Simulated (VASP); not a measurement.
Data:

```
SnO2
1.0
    4.77018     0.00000     0.00000
    0.00000     4.77018     0.00000
    0.00000     0.00000     3.21980
Sn O
2 4
Direct
  0.00000   0.00000   0.00000
  0.50000   0.50000   0.50000
  0.30638   0.30638   0.00000
  0.80638   0.19362   0.50000
  0.19362   0.80638   0.50000
  0.69362   0.69362   0.00000
```

Level of theory: PBEsol GGA, VASP's PBE PAW potentials (set 64) (plane waves; VASP). Run with 600 eV cut-off, 8×8×10 Γ-centred mesh, Gaussian smearing of 0.050 eV, potentials Sn_d O.

Unless said otherwise, spin-orbit coupling is left out, though it shifts the bands of the heavy elements here.

Each row applies one change to this cell, which was relaxed at other settings and keeps the small stress of the first row; at a fixed cut-off the stress holds a Pulay part, so it need not integrate to ΔE exactly. Stress is in GPa, positive when the cell is compressed; gaps are those on the k-mesh, and 0.00 means metallic.

```tsv
change	ΔE (meV/atom)	σxx	σyy	σzz	largest shear component, with its sign (GPa)	largest force (eV/Å)	gap (eV)
none	0.0	-0.04	-0.04	-0.35	0.00	0.014	0.88
uniaxial strain of +0.5 % along z with the ions relaxed	0.4	-0.75	-0.75	-2.36	0.00	0.001	0.81
uniaxial strain of -0.5 % along z with the ions relaxed	0.4	0.67	0.67	1.64	0.00	0.003	0.94
uniaxial strain of +1.0 % along z with the ions relaxed	1.5	-1.44	-1.44	-4.26	0.00	0.001	0.74
uniaxial strain of -1.0 % along z with the ions relaxed	1.5	1.42	1.42	3.75	0.00	0.000	1.01
uniaxial strain of +1.5 % along z with the ions relaxed	3.4	-2.11	-2.11	-6.10	0.00	0.001	0.67
uniaxial strain of -1.5 % along z with the ions relaxed	3.5	2.18	2.18	5.92	0.00	0.000	1.08
uniaxial strain of +2.0 % along z with the ions relaxed	5.9	-2.75	-2.75	-7.87	0.00	0.000	0.60
uniaxial strain of -2.0 % along z with the ions relaxed	6.4	2.97	2.97	8.16	0.00	0.000	1.15
uniaxial strain of +2.5 % along z with the ions relaxed	___	___	___	___	___	___	___
uniaxial strain of -2.5 % along z with the ions relaxed	10.0	3.77	3.77	10.46	0.00	0.000	1.22
uniaxial strain of +3.0 % along z with the ions relaxed	12.9	-4.00	-4.00	-11.23	0.00	0.004	0.47
uniaxial strain of -3.0 % along z with the ions relaxed	___	___	___	___	___	___	___
```

Problem. What belongs in the gaps?

Solution. 
- uniaxial strain of -3.0 % along z with the ions relaxed, ΔE (meV/atom): 14.6
- uniaxial strain of -3.0 % along z with the ions relaxed, σxx: 4.60
- uniaxial strain of -3.0 % along z with the ions relaxed, σyy: 4.60
- uniaxial strain of -3.0 % along z with the ions relaxed, σzz: 12.84
- uniaxial strain of -3.0 % along z with the ions relaxed, largest shear component, with its sign (GPa): 0.00
- uniaxial strain of -3.0 % along z with the ions relaxed, largest force (eV/Å): 0.000
- uniaxial strain of -3.0 % along z with the ions relaxed, gap (eV): 1.28
- uniaxial strain of +2.5 % along z with the ions relaxed, ΔE (meV/atom): 9.1
- uniaxial strain of +2.5 % along z with the ions relaxed, σxx: -3.39
- uniaxial strain of +2.5 % along z with the ions relaxed, σyy: -3.39
- uniaxial strain of +2.5 % along z with the ions relaxed, σzz: -9.58
- uniaxial strain of +2.5 % along z with the ions relaxed, largest shear component, with its sign (GPa): 0.00
- uniaxial strain of +2.5 % along z with the ions relaxed, largest force (eV/Å): 0.002
- uniaxial strain of +2.5 % along z with the ions relaxed, gap (eV): 0.53

Failed runs are left out, and for metals the shear rows, which the mesh's noise covers.

The compound is SnO2 in the rutile structure.
